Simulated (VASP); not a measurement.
Data:

```xyz
2
Lattice="0.0000 3.0564 3.0564 3.0564 0.0000 3.0564 3.0564 3.0564 0.0000" Properties=species:S:1:pos:R:3 pbc="T T T"
La     0.0000     0.0000     0.0000
C      3.0564     3.0564     3.0564
```

Level of theory: PBE GGA, VASP's PBE PAW potentials (set 64) (plane waves; VASP). Settings: 520 eV cut-off, 9×9×9 Γ-centred mesh, first-order Methfessel-Paxton smearing of 0.10 eV, potentials La C.

Energy and stress use the plane-wave basis of the starting cell.

Question: The ions, cell shape and volume are relaxed. Give the cell that the relaxation ends in.

Answer: 
```xyz
2
Lattice="0.0000 2.7148 2.7148 2.7148 0.0000 2.7148 2.7148 2.7148 0.0000" Properties=species:S:1:pos:R:3 pbc="T T T"
La     0.0000     2.7148     2.7148
C      2.7148     2.7148     2.7148
```
Space group Fm-3m (225), at a tolerance of 0.03 Å.

Question: How do energy and volume change from the first to the last step?

Answer: The energy (σ→0) changes by -539.2 meV/atom and the volume by -29.9 %, in 16 ionic steps.

| step | E(σ→0) (eV) | max force (eV/Å) | pressure (GPa) | volume (Å³) |
|---|---|---|---|---|
| 1 | -12.2757 | 0.000 | -15.56 | 57.10 |
| 2 | -13.2958 | 0.000 | 6.68 | 37.11 |
| 3 | -13.3539 | 0.000 | 0.31 | 39.89 |
| 4 | -13.3540 | 0.000 | -0.33 | 40.19 |
| 5 | -13.3540 | 0.000 | -0.33 | 40.19 |
| 6 | -13.3540 | 0.000 | -0.27 | 40.18 |
| 7 | -13.3540 | 0.000 | -0.28 | 40.18 |
| 8 | -13.3540 | 0.000 | -0.28 | 40.18 |
| 9 | -13.3540 | 0.000 | -0.28 | 40.18 |
| 10 | -13.3540 | 0.000 | -0.38 | 40.17 |
| 11 | -13.3540 | 0.000 | -0.29 | 40.17 |
| 12 | -13.3540 | 0.000 | -0.29 | 40.17 |
| 13 | -13.3540 | 0.000 | -0.23 | 40.16 |
| 14 | -13.3540 | 0.000 | -0.19 | 40.14 |
| 15 | -13.3541 | 0.000 | -0.11 | 40.10 |
| 16 | -13.3541 | 0.000 | 0.06 | 40.02 |

The structure was generated: LaC was put into the rock salt type (Fm-3m), which need not be its known phase. This run relaxes it. Symmetry was kept, so distortions that lower it aren't found. The electron count is odd and the run is not spin-polarised, which forces a metal.
